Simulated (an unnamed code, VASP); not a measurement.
# MoSeO in two plane-wave programs, part 2 of 2

Aim: how closely do two programs agree when they are given the same cell, functional and k mesh? The cell is taken from a series of runs on this material, whose earlier steps may have relaxed, scaled, displaced or heated it; both programs get it as it stands.

VASP 6.6.1 and the unnamed code.

So far: The starting structure; the unnamed code: single point, LDA; VASP: single point, LDA; Differences; Further runs.

## Step 6: VASP: single point, r2SCAN

Level of this step: r2SCAN, no spin polarisation; plane waves and PAW (Mo_sv, O, Se) (VASP).

A single point takes one fixed geometry, so differences don't come from the geometry; what else differs is listed under the comparison.

File INCAR:

```
SYSTEM = MoSeO
PREC = Accurate
ENCUT = 580
EDIFF = 1E-06
NELM = 120
ISMEAR = 0
SIGMA = 0.01
LREAL = .FALSE.
ALGO = Normal
METAGGA = R2SCAN
LASPH = .TRUE.
NBANDS = 19
LORBIT = 11
LWAVE = .FALSE.
LCHARG = .FALSE.
ISIF = 2
LDIPOL = .TRUE.
IDIPOL = 3
DIPOL = 0.5 0.5 0.504
LVHAR = .TRUE.
GGA_COMPAT = .FALSE.
EFERMI = MIDGAP
NELMDL = -8
LMIXTAU = .TRUE.
KPAR = 2
```

File POSCAR:

```
MoSeO
1.0
    3.0092173086      0.0000000000      0.0000000000
   -1.5046086543      2.6060586348      0.0000000000
    0.0000000000      0.0000000000     28.9000000000
Mo O Se
1 1 1
Direct
    0.3333333333      0.6666666667      0.5115069025
    0.6666666666      0.3333333334      0.5492521945
    0.6666666666      0.3333333334      0.4507478055
```

File KPOINTS:

```
Automatic mesh
0
Gamma
9 9 1
0 0 0
```

Potentials, in the order of the species: Mo_sv, O and Se (PBE family, release 64).

Run with:

```
$ mpirun -np 2 vasp_std
```

Numbers of over 12 decimals in the logs are rounded to 6 here.

The program printed:

```text
[banner, memory and clock lines left out]
running    2 mpi-ranks, on    1 nodes
[...]
[... a notice as in an earlier step ...]

 LDA part: xc-table for (None), standard interpolation
 POSCAR, INCAR and KPOINTS ok, starting setup
[...]
entering main loop
       N       E                     dE             d eps       ncg     rms          rms(c)
DAV:   1     0.153558288177E+03    0.15356E+03   -0.13961E+04   624   0.114E+03
DAV:   2    -0.472726165851E+02   -0.20083E+03   -0.19610E+03   637   0.255E+02
DAV:   3    -0.617161298127E+02   -0.14444E+02   -0.14353E+02   652   0.696E+01
DAV:   4    -0.618632632715E+02   -0.14713E+00   -0.14670E+00   570   0.741E+00
[...]
DAV:  66    -0.498651876277E+02    0.49981E-04   -0.72812E-07   369   0.651E-03    0.136E-02
DAV:  67    -0.498655556149E+02   -0.36799E-03   -0.36255E-05   462   0.432E-02    0.125E-02
DAV:  68    -0.498655561201E+02   -0.50519E-06   -0.32806E-07   479   0.373E-03
   1 F= -.49865556E+02 E0= -.49865556E+02  d E =0.000000E+00
```

Hardware: 2 MPI ranks of AMD EPYC 9R45 (Zen 5), shared host.

Parts of OUTCAR (step 6):

```text
  Total        2.4809369      2.4809369      1.3883864     -0.0000000     -0.0000000      0.0000000
  in kB       17.5384302     17.5384302      9.8148882     -0.0000000     -0.0000000      0.0000000
  external PRESSURE =      14.9639162 kB  Pullay stress =       0.0000000 kB

 POSITION                                       TOTAL-FORCE (eV/Angst)
 -----------------------------------------------------------------------------------
     -0.00000      1.73737     14.78255         0.000000     -0.000000     -0.286094
      1.50461      0.86869     15.87339        -0.000000      0.000000      0.677902
      1.50461      0.86869     13.02661        -0.000000      0.000000     -0.391808
 -----------------------------------------------------------------------------------
    total drift:                                0.000001     -0.000001     -0.009601

  FREE ENERGIE OF THE ION-ELECTRON SYSTEM (eV)
  ---------------------------------------------------
  free  energy   TOTEN  =       -49.8655561201 eV

  energy  without entropy=      -49.8655561201  energy(sigma->0) =      -49.86555612

[... 1 part as in an earlier step ...]

[... 2 further parts left out ...]
[key lines of the parts left out:]
E-fermi :  -2.4101
```

## Step 7: unnamed code: single point, r2SCAN

The same cell, functional and mesh now go to the unnamed code, which takes its cutoff from its data sets.

The cell is taken from a series of runs on this material, whose earlier steps may have relaxed, scaled, displaced or heated it; both programs get it as it stands.

File input.yaml:

```yaml
crystal:
  lattice:
    - [3.0092173086, 0.0, 0.0]
    - [-1.5046086543, 2.6060586348, 0.0]
    - [0.0, 0.0, 28.9]
  atoms:
    - { symbol: Mo, position: [0.3333333333, 0.6666666667, 0.5115069025] }
    - { symbol: O, position: [0.6666666667, 0.3333333333, 0.5492521945] }
    - { symbol: Se, position: [0.6666666667, 0.3333333333, 0.4507478055] }
  periodic: [true, true, false]
kpoints:
  mp_grid: { grid: [9, 9, 1] }
  band_path:
    path:
      - [0.0, 0.0, 0.0]
      - [0.5, 0.0, 0.0]
      - [0.3333333333, 0.3333333333, 0.0]
      - [0.1111111111, 0.1111111111, 0.0]
    npoints: 1
hamiltonian:
  xc: r2scan
  pseudopotentials: { kind: paw, paw: { folder: soft_1 } }
scf:
  occupations: { method: fixed }
  n_extra_bands: 5
output:
  eigenvalues: true
  forces: true
  stress: true
```

Run with:

```
$ dft run input.yaml --threads 4 --pin off --max-ram 17510MiB --backend cpu --events-out ev --progress --plain --runs-dir out
```

The program printed:

```text
[...]
Crystal: 3 atoms, lattice volume = 226.639 Å³
Basis set: ecut = 500 eV, 5841 PW (Γ), exchange–correlation on 96×96×864 points (64 copies of the dense FFT grid, shifted against one another)
Bands: 23, of which v1, the nominal top of the filled ones, is band 18 counted from 1 (17 counted from 0)
Symmetry: 6 space group operations
[...]
k-point 1: bands = [... 14 lower, -9.3844, -7.6708, -7.3592, -5.6283, -3.1810, -2.9525, -2.7263 (-2.7263°), -2.1054, ... 1 higher]
  k-point 2: bands = [... 14 lower, -9.5625, -8.5900, -7.5585, -6.3334, -3.8674, -3.1708, -2.5613, -1.7424, ... 1 higher]
  k-point 11: bands = [... 14 lower, -10.5802, -9.7460, -8.7068, -6.6552, -4.4146, -2.8657, -1.9554, -1.3648, ... 1 higher]
  ° read free of the cell's end (the report's vacuum.weakly_bound_levels)
[key lines of the parts left out:]
SCF converged after 11 iterations
Free energy (F): -11015.236211 eV
Fermi energy:    -5.410904 eV
P = ½ c Tr σ = 4.6616 N/m
```

Run time: 7.9 s. Hardware: 4 threads of Arm Neoverse V1, shared host; peak memory 0.92 GiB.

## Step 8: Differences

What differs besides the data sets and the points named for the pairs above, as far as they apply: VASP keeps PBE cores, the unnamed code makes them for the functional; fixed occupations in the unnamed code, narrow Gaussian smearing in VASP; the data sets hold 36 valence electrons in the unnamed code (on its PAW soft_1 files) and 26 in VASP; the cutoff is 500 eV in the unnamed code and 580 eV in VASP. Total energies have different zeros and are not compared.

Compared:

```
              quantity  unnamed  VASP  difference
gap on the k mesh (eV)   0.996  1.001      -0.004
```

Forces (eV/Å; atoms numbered as in POSCAR):

```
atom       unnamed x, y, z          VASP x, y, z
 Mo1  0.000, 0.000, -0.285  0.000, 0.000, -0.286
  O2   0.000, 0.000, 0.611   0.000, 0.000, 0.678
 Se3  0.000, 0.000, -0.327  0.000, 0.000, -0.392
```

The forces differ by 31 meV/Å r.m.s., which is 11.2 % of the r.m.s. force of 0.278 eV/Å (both taken over all components). A gap on the mesh is an upper bound, since the band edges may lie between its points. Where the cell holds vacuum, a pressure given here is an average over it and none of the material.

## Step 9: VASP: single point, LDA, spin-orbit coupling

A single point takes one fixed geometry, so differences don't come from the geometry; what else differs is listed under the comparison.

File INCAR:

```
SYSTEM = MoSeO
PREC = Accurate
ENCUT = 520
EDIFF = 1E-06
NELM = 200
ISMEAR = -1
SIGMA = 0.02
LREAL = .FALSE.
ALGO = Normal
GGA = PW92
LNONCOLLINEAR = .TRUE.
MAGMOM = 0 0 0 0 0 0 0 0 0
NBANDS = 38
GGA_COMPAT = .FALSE.
LASPH = .TRUE.
LSORBIT = .TRUE.
LMAXMIX = 4
LORBIT = 11
LWAVE = .FALSE.
LCHARG = .FALSE.
ISIF = 2
LDIPOL = .TRUE.
IDIPOL = 3
DIPOL = 0.5 0.5 0.504
LVHAR = .TRUE.
EFERMI = MIDGAP
NELMDL = -8
KPAR = 2
```

POSCAR is that of step 6.

KPOINTS is that of step 6.

The projector-augmented-wave data sets are Mo_sv, O and Se (LDA family, release 64).

Run with:

```
$ mpirun -np 2 vasp_ncl
```

The program printed:

```text
[banner, memory and clock lines left out]
running    2 mpi-ranks, on    1 nodes
[...]
[... a notice as in an earlier step ...]

 LDA part: xc-table for (Slater(with rela. corr.)+PW92), standard interpolation
 POSCAR, INCAR and KPOINTS ok, starting setup
[...]
entering main loop
       N       E                     dE             d eps       ncg     rms          rms(c)
DAV:   1     0.235184120351E+03    0.23518E+03   -0.12493E+04  1836   0.105E+03
DAV:   2    -0.428530920610E+01   -0.23947E+03   -0.23003E+03  1982   0.275E+02
DAV:   3    -0.280895978683E+02   -0.23804E+02   -0.23368E+02  1854   0.847E+01
DAV:   4    -0.286758675586E+02   -0.58627E+00   -0.58159E+00  1834   0.137E+01
[...]
DAV:  26    -0.256212828004E+02   -0.41266E-05   -0.14905E-07  1184   0.111E-03    0.547E-04
DAV:  27    -0.256212845715E+02   -0.17711E-05   -0.40947E-08  1076   0.799E-04    0.240E-04
DAV:  28    -0.256212853543E+02   -0.78280E-06   -0.17124E-08  1018   0.458E-04
   1 F= -.25621285E+02 E0= -.25621285E+02  d E =-.107814E-10  mag=    -0.0000     0.0000     0.0000
```

Parts of OUTCAR (step 9):

```text
  Total        0.2452924      0.2452924      0.1971068      0.0000000      0.0000000      0.0000000
  in kB        1.7340398      1.7340398      1.3934026      0.0000000      0.0000000      0.0000000
  external PRESSURE =       1.6204941 kB  Pullay stress =       0.0000000 kB

 POSITION                                       TOTAL-FORCE (eV/Angst)
 -----------------------------------------------------------------------------------
     -0.00000      1.73737     14.78255        -0.000000     -0.000000      0.036964
      1.50461      0.86869     15.87339         0.000000      0.000000      0.056761
      1.50461      0.86869     13.02661         0.000000     -0.000000     -0.093725
 -----------------------------------------------------------------------------------
    total drift:                                0.000001     -0.000000      0.000270

  FREE ENERGIE OF THE ION-ELECTRON SYSTEM (eV)
  ---------------------------------------------------
  free  energy   TOTEN  =       -25.6212853543 eV

  energy  without entropy=      -25.6212853543  energy(sigma->0) =      -25.62128535

 magnetization (x)
# of ion       s       p       d       tot
------------------------------------------
    1        0.000   0.000   0.000   0.000
    2       -0.000   0.000   0.000  -0.000
    3        0.000  -0.000   0.000  -0.000
--------------------------------------------------
tot         -0.000  -0.000   0.000  -0.000

 magnetization (y)
# of ion       s       p       d       tot
------------------------------------------
    1       -0.000   0.000   0.000  -0.000
    2       -0.000  -0.000   0.000  -0.000
    3        0.000   0.000   0.000   0.000
--------------------------------------------------
tot         -0.000  -0.000   0.000  -0.000

 magnetization (z)
# of ion       s       p       d       tot
------------------------------------------
    1       -0.000   0.000   0.000  -0.000
    2       -0.000  -0.000   0.000  -0.000
    3        0.000   0.000  -0.000  -0.000
--------------------------------------------------
tot         -0.000  -0.000   0.000  -0.000

[... 1 part as in an earlier step ...]

[... 2 further parts left out ...]
[key lines of the parts left out:]
E-fermi :  -2.5380
```

## Step 10: unnamed code: single point, LDA, spin-orbit coupling

The same cell, functional (in two slightly different forms), mesh and smearing now go to the unnamed code, which takes its cutoff from its data sets.

The cell is taken from a series of runs on this material, whose earlier steps may have relaxed, scaled, displaced or heated it; both programs get it as it stands.

input.yaml, the sections that differ from step 7:

```yaml
kpoints:
  mp_grid: { grid: [9, 9, 1] }
  band_path:
    path:
      - [0, 0, 0]
      - [0.5, 0, 0]
      - [0.3333333333333, 0.3333333333333, 0]
      - [0, 0, 0]
    npoints: 10
hamiltonian:
  xc: lda
  pseudopotentials: { kind: paw_fr, paw: { folder: soft_1 }, xc_functional: pbe }
scf:
  occupations: { method: fermi_dirac, width: 0.02 }
  n_extra_bands: 10
magnetization:
  noncollinear: true
  spin_orbit: true
# crystal, output: as in step 7
```

Run with:

```
$ dft run input.yaml --threads 4 --pin off --max-ram 17510MiB --backend cpu --events-out ev --progress --plain --runs-dir out
```

The program printed:

```text
[...]
non-collinear run that drives no moment, with spin-orbit: no starting moment large enough to seed its density (crystal.atoms[].spin), no starting occupations that ask for one, no magnetisation constraint and no magnetic field, so the semilocal B_xc is pinned to zero
Crystal: 3 atoms, lattice volume = 226.639 Å³
Basis set: ecut = 420 eV, 4309 PW (Γ)
[...]
k-point 1: bands = [... 32 lower, -7.3992, -7.3692, -5.7127, -5.7099, -3.5481, -3.4782, -3.2727, -3.2278, ... 6 higher]
  k-point 2: bands = [... 32 lower, -7.5874, -7.5511, -6.4294, -6.4029, -4.2070, -4.1448, -3.4303, -3.4095, ... 6 higher]
  k-point 11: bands = [... 32 lower, -8.6102, -8.5895, -6.8178, -6.6647, -4.6360, -4.6114, -3.1975, -3.1584, ... 6 higher]
  ° read free of the cell's end (the report's vacuum.weakly_bound_levels)
[key lines of the parts left out:]
SCF converged after 10 iterations
Magnetization: |M| = 0.0000 μB,  M = (+0.0000, +0.0000, +0.0000) μB
Free energy (F): -10783.657542 eV
Fermi energy:    -5.070638 eV
P = ½ c Tr σ = 0.0201 N/m
```

Elapsed: 31 s, on 4 threads of Arm Neoverse V1, shared host; peak memory 1.1 GiB.

## Step 11: Side by side

What differs besides the data sets and the points named for the pairs above, as far as they apply: spin-orbit coupling enters by fully relativistic files in the unnamed code and inside the spheres in VASP; the data sets hold 36 valence electrons in the unnamed code (on its PAW fully relativistic soft_1 files) and 26 in VASP. Total energies have different zeros and are not compared.

The two programs side by side:

```
              quantity  unnamed  VASP  difference
gap on the k mesh (eV)   0.864  0.864       0.000
```

Forces (eV/Å; atoms numbered as in POSCAR):

```
atom       unnamed x, y, z          VASP x, y, z
 Mo1   0.000, 0.000, 0.008   0.000, 0.000, 0.037
  O2  0.000, 0.000, -0.004   0.000, 0.000, 0.057
 Se3  0.000, 0.000, -0.004  0.000, 0.000, -0.094
```

The forces differ by 37 meV/Å r.m.s., where the r.m.s. force is 0.003 eV/Å in the unnamed code and 0.039 eV/Å in VASP: the atoms lie near their places of rest in the unnamed code, so a percentage would say little (all taken over all components). A gap on the mesh is an upper bound, since the band edges may lie between its points. Where the cell holds vacuum, a pressure given here is an average over it and none of the material.

## Step 12: Outcome

```yaml
r_m_s_force_difference_single_point_lda: 36 meV/Å
r_m_s_force_difference_single_point_r2scan: 11 % of the r.m.s. force
r_m_s_force_difference_single_point_lda_spin_orbit_coupling: 37 meV/Å
```

What this shows: The r.m.s. force difference is 11 % of the r.m.s. force (single point, r2SCAN), beyond the 3 % picked in this series as the mark of a large difference. The data sets hold unlike numbers of valence electrons (36 in the unnamed code and 26 in VASP), so part of the differences may come from the potentials. Single point, LDA, VASP with the data sets Mo, O and Se_sv_GW and a cutoff of 620 eV: r.m.s. force difference goes from 36 to 123 meV/Å; the difference in gap on the k mesh goes from -7.5e-4 to 0.073 eV. What causes the difference of the single point, r2SCAN pair stays open here. What causes the difference of the single point, LDA, spin-orbit coupling pair stays open here. Such differences can come from data sets, numerical settings and the points named under the comparisons, not from the functional's error against experiment.

[Lines on the potential files, build, host, timing and source positions are cut from VASP's logs without a mark.]

[Logs are printed without paths, hosts, clocks, repeated set-up lines and the standing remarks that a program may print on its own settings, such as how far it seeks lower states.]

[Hosts, paths, dates, database ids (printed as entryN), source tags and the programs' standing remarks are cut or masked in the printed files.]

[VASP runs that did not converge can be left out without a line of their own.]
